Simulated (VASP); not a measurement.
VASP ran on this input.

### POSCAR
```
Na2S
1
    0.0000000000     3.2700000000     3.2700000000
    3.2700000000     0.0000000000     3.2700000000
    3.2700000000     3.2700000000     0.0000000000
Na S
2 1
Direct
  0.2500000000   0.2500000000   0.2500000000
  0.7500000000   0.7500000000   0.7500000000
  0.0000000000   0.0000000000   0.0000000000
```

**INCAR**
```
SYSTEM = Na2S
PREC = Accurate
ENCUT = 180
EDIFF = 1E-6
NELM = 100
ALGO = Normal
LREAL = .FALSE.
LASPH = .TRUE.
ISMEAR = 0
SIGMA = 0.05
GGA = PE
LWAVE = .FALSE.
LCHARG = .FALSE.
ISIF = 3
IBRION = 2
NSW = 40
EDIFFG = -0.01
```

File KPOINTS:
```
Automatic mesh
0
Gamma
5 5 5
0 0 0
```

POTCAR, in this order: Na_pv S (PBE.64 set). Program: vasp_std.

Output

**standard output**
```
...
 bond charge predicted
       N       E                     dE             d eps       ncg     rms          rms(c)
DAV:   1    -0.184577637421E+03   -0.17636E+03   -0.26448E+03   334   0.583E+02    0.200E+02
DAV:   2    -0.240875068175E+02    0.16049E+03   -0.32711E+02   412   0.532E+02    0.883E+01
DAV:   3     0.187452798331E+02    0.42833E+02   -0.35787E+01   292   0.578E+01    0.530E+01
DAV:   4     0.242476739978E+02    0.55024E+01   -0.19638E+00   312   0.164E+01    0.464E+01
DAV:   5     0.275179554239E+02    0.32703E+01   -0.68951E-01   352   0.239E+01    0.494E+00
DAV:   6     0.275340148348E+02    0.16059E-01   -0.14466E-01   426   0.599E+00    0.591E-01
DAV:   7     0.275337372142E+02   -0.27762E-03   -0.39837E-03   352   0.740E-01    0.759E-01
DAV:   8     0.275337602425E+02    0.23028E-04   -0.39653E-04   350   0.218E-01    0.164E-01
DAV:   9     0.275337739252E+02    0.13683E-04   -0.19015E-05   362   0.122E-01    0.480E-02
DAV:  10     0.275337752228E+02    0.12976E-05   -0.34527E-06   300   0.608E-02    0.174E-02
DAV:  11     0.275337750471E+02   -0.17570E-06   -0.56691E-07   218   0.119E-02
   2 F= 0.27533775E+02 E0= 0.27533775E+02  d E =0.357561E+02
 trial-energy change:   35.756070  1 .order   35.940382  -26.350113   98.230877
 step:   0.2130(harm=  0.2115)  dis= 0.00000  next Energy=   -11.030336 (dE=-0.281E+01)
 bond charge predicted
       N       E                     dE             d eps       ncg     rms          rms(c)
DAV:   1    -0.857492824421E+02   -0.11328E+03   -0.44575E+03   292   0.134E+03    0.571E+01
DAV:   2    -0.415488955559E+02    0.44200E+02   -0.24176E+02   316   0.166E+02    0.317E+01
DAV:   3    -0.130685494804E+02    0.28480E+02   -0.55251E+01   328   0.668E+01    0.877E+00
DAV:   4    -0.119980744806E+02    0.10705E+01   -0.25734E+00   304   0.114E+01    0.570E+00
DAV:   5    -0.112931994595E+02    0.70488E+00   -0.80507E-01   280   0.528E+00    0.247E+00
DAV:   6    -0.111407878864E+02    0.15241E+00   -0.27798E-01   292   0.382E+00    0.231E+00
DAV:   7    -0.111447759999E+02   -0.39881E-02   -0.12324E-02   298   0.161E+00    0.838E-01
DAV:   8    -0.111389952860E+02    0.57807E-02   -0.13717E-02   280   0.639E-01    0.154E-01
DAV:   9    -0.111390112622E+02   -0.15976E-04   -0.63235E-04   292   0.292E-01    0.160E-01
DAV:  10    -0.111389770813E+02    0.34181E-04   -0.61287E-05   352   0.537E-02    0.583E-02
DAV:  11    -0.111389574696E+02    0.19612E-04   -0.26123E-05   294   0.479E-02    0.683E-03
DAV:  12    -0.111389569106E+02    0.55903E-06   -0.13675E-06   232   0.152E-02
   3 F= -.11138957E+02 E0= -.11138957E+02  d E =-.291666E+01
 curvature:  -0.11 expect dE=-0.268E-01 dE for cont linesearch -0.268E-01
 ZBRENT: interpolating
 opt :   0.2332  next Energy=   -11.165019 (dE=-0.294E+01)
 bond charge predicted
       N       E                     dE             d eps       ncg     rms          rms(c)
DAV:   1    -0.112356403531E+02   -0.96683E-01   -0.16062E+00   340   0.196E+01    0.172E+00
DAV:   2    -0.111907103677E+02    0.44930E-01   -0.62183E-02   322   0.265E+00    0.818E-01
DAV:   3    -0.111788668965E+02    0.11843E-01   -0.21403E-02   334   0.182E+00    0.439E-01
DAV:   4    -0.111781135857E+02    0.75331E-03   -0.70417E-04   286   0.240E-01    0.234E-01
DAV:   5    -0.111778606805E+02    0.25291E-03   -0.36651E-05   330   0.856E-02    0.560E-02
DAV:   6    -0.111778586982E+02    0.19822E-05   -0.58079E-06   304   0.371E-02    0.325E-02
DAV:   7    -0.111778586696E+02    0.28623E-07   -0.19062E-06   212   0.160E-02
   4 F= -.11177859E+02 E0= -.11177859E+02  d E =-.295556E+01
 curvature:  -0.10 expect dE=-0.355E-02 dE for cont linesearch -0.355E-02
 ZBRENT: interpolating
 opt :   0.2449  next Energy=   -11.183485 (dE=-0.296E+01)
 bond charge predicted
       N       E                     dE             d eps       ncg     rms          rms(c)
DAV:   1    -0.112037525307E+02   -0.25894E-01   -0.54716E-01   346   0.117E+01    0.100E+00
DAV:   2    -0.111885480888E+02    0.15204E-01   -0.20786E-02   334   0.157E+00    0.478E-01
DAV:   3    -0.111844657154E+02    0.40824E-02   -0.73604E-03   328   0.108E+00    0.252E-01
DAV:   4    -0.111842185218E+02    0.24719E-03   -0.23555E-04   286   0.142E-01    0.138E-01
DAV:   5    -0.111841314517E+02    0.87070E-04   -0.12700E-05   336   0.501E-02    0.322E-02
DAV:   6    -0.111841309685E+02    0.48321E-06   -0.17539E-06   214   0.215E-02
   5 F= -.11184131E+02 E0= -.11184131E+02  d E =-.296184E+01
 curvature:  -0.16 expect dE=-0.221E-06 dE for cont linesearch -0.221E-06
 trial: gam= 0.00000 g(F)=  0.477E-42 g(S)=  0.136E-05 ort =-0.598E-02 (trialstep = 0.849E+00)
 search vector abs. value=  0.136E-05
 reached required accuracy - stopping structural energy minimisation
```

**OUTCAR**
```
------------------------ aborting loop because EDIFF is reached ----------------------------------------
  FORCE on cell =-STRESS in cart. coord.  units (eV):
  Direction    XX          YY          ZZ          XY          YZ          ZX
  --------------------------------------------------------------------------------------
  Total        0.0053055      0.0053055      0.0053055     -0.0000000      0.0000000     -0.0000000
  in kB        0.1623837      0.1623837      0.1623837     -0.0000000      0.0000000     -0.0000000
  external PRESSURE =       0.1623837 kB  Pullay stress =       0.0000000 kB
  volume of cell :       52.35
      direct lattice vectors                 reciprocal lattice vectors
     0.000000000  2.969084478  2.969084478    -0.168402079  0.168402079  0.168402079
     2.969084478  0.000000000  2.969084478     0.168402079 -0.168402079  0.168402079
     2.969084478  2.969084478  0.000000000     0.168402079  0.168402079 -0.168402079
 POSITION                                       TOTAL-FORCE (eV/Angst)
 -----------------------------------------------------------------------------------
      1.48454      1.48454      1.48454        -0.000000     -0.000000     -0.000000
      4.45363      4.45363      4.45363         0.000000      0.000000      0.000000
      0.00000      0.00000      0.00000         0.000000     -0.000000     -0.000000
 -----------------------------------------------------------------------------------
    total drift:                               -0.000000     -0.000000      0.000000
  FREE ENERGIE OF THE ION-ELECTRON SYSTEM (eV)
  ---------------------------------------------------
  free  energy   TOTEN  =       -11.1841309685 eV

  energy  without entropy=      -11.1841309685  energy(sigma->0) =      -11.18413097

 reached required accuracy - stopping structural energy minimisation
```
(Selected blocks of OUTCAR.)

Q: From input and log, find the fault in this run and mend it.

A: The cause: ENCUT is too low for a cell relaxation, so Pulay stress biases the volume. The run ends without an error. Against the sound run, the energy per atom (σ→0) falls by 0.403 eV/atom; the pressure falls by 0.02 GPa; the band gap goes up by 1.10 eV; the volume drops by 26 %. To mend it, set ENCUT = 400.

The mended run (PBE GGA, plane waves, VASP's PBE PAW potentials (set 64)) converges, and its OSZICAR ends with
```
   3 F= -.99744920E+01 E0= -.99744920E+01  d E =-.307010E-03
```

The compound is Na2S in the antifluorite structure.
